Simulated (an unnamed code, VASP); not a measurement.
# Cross-check of HfSnSeS3 between VASP and the unnamed code, part 2 of 2

One calculation is typed for both programs; each brings its own data sets. How far apart do they land? Of the first pair: The structure shown is the start of the unnamed-code relaxation below; VASP solves that cell, so the two are compared at the walk's first step.

VASP 6.6.1 and the unnamed code.

So far: Set-up; the unnamed code: relaxation, PBE with D3(BJ); VASP: single point, PBE with D3(BJ), start cell, pair 1.

### 4. Differences

Known differences besides the potentials themselves: the unnamed code cuts the interaction across the vacuum, VASP repeats the sheet with a dipole correction (LDIPOL); the data sets hold 74 valence electrons in the unnamed code (on its PAW soft_1 files) and 48 in VASP; the cutoff is 420 eV in the unnamed code and 400 eV in VASP. Total energies have different zeros and are not compared.

Forces (eV/Å; atoms numbered as in POSCAR):

```csv
atom,"unnamed code x, y, z","VASP x, y, z"
Sn1,"0.000, 0.000, 0.013","0.000, 0.000, 0.013"
S2,"0.000, 0.000, 0.223","0.000, 0.000, 0.218"
S3,"0.000, 0.000, -0.192","0.000, 0.000, -0.189"
S4,"0.000, 0.000, -0.842","0.000, 0.000, -0.901"
Hf5,"0.000, 0.000, 1.862","0.000, 0.000, 1.876"
Se6,"0.000, 0.000, -1.063","0.000, 0.000, -1.017"
```

The forces differ by 18 meV/Å r.m.s., which is 3.3 % of the r.m.s. force of 0.550 eV/Å (both taken over all components). Where the cell holds vacuum, a pressure given here is an average over it and none of the material.

### 5. What the set-up changes

Further runs change the set-up of one program: the unnamed code's method, potentials or start, or VASP's data sets, cutoff or form of LDA. The table gives that difference for each run.

```csv
run,r.m.s. force difference (meV/Å)
as above,18
"VASP with the data sets Sn_sv_GW, S, Hf_pv and Se_sv_GW and a cutoff of 620 eV",25
```

### 6. The unnamed code: relaxation, PBE with D3(BJ)

This run makes the geometry at which the two programs are then compared.

The structure compared here is the end of the unnamed-code relaxation.

This is the run of step 2 again, met here at its other cell.

### 7. VASP: single point, PBE with D3(BJ), relaxed cell, pair 2

The same cell, functional, mesh and smearing now go to VASP, with its own data sets.

Contents of INCAR:

```
SYSTEM = HfSnSeS3
PREC = Accurate
ENCUT = 400
EDIFF = 1E-06
NELM = 120
ISMEAR = -1
SIGMA = 0.02
LREAL = .FALSE.
ALGO = Normal
GGA = PE
IVDW = 12
NBANDS = 30
LASPH = .TRUE.
LORBIT = 11
LWAVE = .FALSE.
LCHARG = .FALSE.
ISIF = 2
LDIPOL = .TRUE.
IDIPOL = 3
DIPOL = 0.5 0.5 0.499
LVHAR = .TRUE.
GGA_COMPAT = .FALSE.
EFERMI = MIDGAP
NELMDL = -8
KPAR = 2
```

Contents of POSCAR:

```
HfSnSeS3
1.0
    3.6734595707      0.0000000000      0.0000000000
   -1.8367297854      3.1813093080      0.0000000000
    0.0000000000      0.0000000000     45.1000000000
Sn S Hf Se
1 3 1 1
Direct
    0.0000000000      0.0000000000      0.4334762269
    0.3333333333      0.6666666667      0.4662532519
    0.6666666667      0.3333333333      0.4006944688
    0.3333333333      0.6666666667      0.5981930025
    0.6666666667      0.3333333333      0.5670895311
    0.0000000000      0.0000000000      0.5309675762
```

Contents of KPOINTS:

```
Automatic mesh
0
Gamma
6 6 1
0 0 0
```

Potentials, in the order of the species: Sn_d, S, Hf_pv and Se (PBE family, release 64).

Launch:

```sh
mpirun -np 2 vasp_std
```

Numbers of over 12 decimals in the logs are rounded to 6 here.

The program printed:

```text
[... set-up lines as in an earlier step ...]
 entering main loop
       N       E                     dE             d eps       ncg     rms          rms(c)
DAV:   1     0.353523089001E+03    0.35352E+03   -0.17709E+04   516   0.102E+03
DAV:   2     0.120674759770E+02   -0.34146E+03   -0.33341E+03   584   0.246E+02
DAV:   3    -0.352462605384E+02   -0.47314E+02   -0.46904E+02   514   0.104E+02
DAV:   4    -0.371291982013E+02   -0.18829E+01   -0.18705E+01   538   0.254E+01
[...]
DAV:  19    -0.350761468568E+02   -0.37325E-04   -0.54547E-06   448   0.834E-03    0.151E-02
DAV:  20    -0.350762060903E+02   -0.59234E-04   -0.15845E-05   448   0.149E-02    0.120E-02
DAV:  21    -0.350762067197E+02   -0.62933E-06   -0.65648E-07   344   0.462E-03
   1 F= -.36799081E+02 E0= -.36799081E+02  d E =-.428913E-07
```

Parts of OUTCAR (step 7):

```text
 Edisp (eV)   -1.72287

  Total      -0.29437    -0.29437    -0.18323     0.00000     0.00000    -0.00000
  in kB      -0.89483    -0.89483    -0.55698     0.00000     0.00000    -0.00000
  external pressure =       -0.78 kB  Pullay stress =        0.00 kB

 POSITION                                       TOTAL-FORCE (eV/Angst)
 -----------------------------------------------------------------------------------
      0.00000      0.00000     19.54978        -0.000000      0.000000     -0.002490
     -0.00000      2.12087     21.02802         0.000000     -0.000000     -0.006922
      1.83673      1.06044     18.07132        -0.000000      0.000000      0.003857
     -0.00000      2.12087     26.97850         0.000000     -0.000000     -0.055204
      1.83673      1.06044     25.57574        -0.000000     -0.000000      0.009247
      0.00000      0.00000     23.94664         0.000000      0.000000      0.051512
 -----------------------------------------------------------------------------------
    total drift:                                0.000000     -0.000000     -0.000152

  FREE ENERGIE OF THE ION-ELECTRON SYSTEM (eV)
  ---------------------------------------------------
  free  energy   TOTEN  =       -36.7990806844 eV

  energy  without entropy=      -36.7990806415  energy(sigma->0) =      -36.79908066

[... 1 part as in an earlier step ...]

[... 2 further parts left out ...]
[key lines of the parts left out:]
E-fermi :  -2.8235
```

### 8. Comparison

What differs besides the data sets and the points named for the pairs above, as far as they apply: the data sets hold 74 valence electrons in the unnamed code (on its PAW soft_1 files) and 48 in VASP. Total energies have different zeros and are not compared.

The two programs side by side:

```csv
quantity,unnamed code,VASP,difference
gap on the k mesh (eV),0.552,0.580,-0.028
```

The largest component of a force difference here is 58 meV/Å. A gap on the mesh is an upper bound, since the band edges may lie between its points; neither run holds spin-orbit coupling, which can move the band edges of a compound of Hf. Where the cell holds vacuum, a pressure given here is an average over it and none of the material.

### 9. Results

```json
{"r.m.s. force difference (single point, PBE with D3(BJ), start cell, pair 1)": "3.3 % of the r.m.s. force", "r.m.s. force difference (single point, PBE with D3(BJ), relaxed cell, pair 2)": "18 meV/Å"}
```

In words: The r.m.s. force difference is 18 meV/Å (single point, PBE with D3(BJ), relaxed cell, pair 2), beyond the 12 meV/Å picked in this series as the mark of a large difference. The data sets hold unlike numbers of valence electrons (74 in the unnamed code and 48 in VASP), so part of the differences may come from the potentials. Single point, PBE with D3(BJ), start cell, pair 1, VASP with the data sets Sn_sv_GW, S, Hf_pv and Se_sv_GW and a cutoff of 620 eV: r.m.s. force difference goes from 18 to 25 meV/Å. What causes the difference of the single point, PBE with D3(BJ), relaxed cell, pair 2 pair stays open here. How closely two codes agree says nothing of how well the functional describes the real material.

[Lines on the potential files, build, host, timing and source positions are cut from VASP's logs without a mark.]

[Logs are printed without paths, hosts, clocks, repeated set-up lines and the standing remarks that a program may print on its own settings, such as how far it seeks lower states.]

[Hosts, paths, dates, database ids (printed as entryN), source tags and the programs' standing remarks are cut or masked in the printed files.]

[VASP runs that did not converge can be left out without a line of their own.]
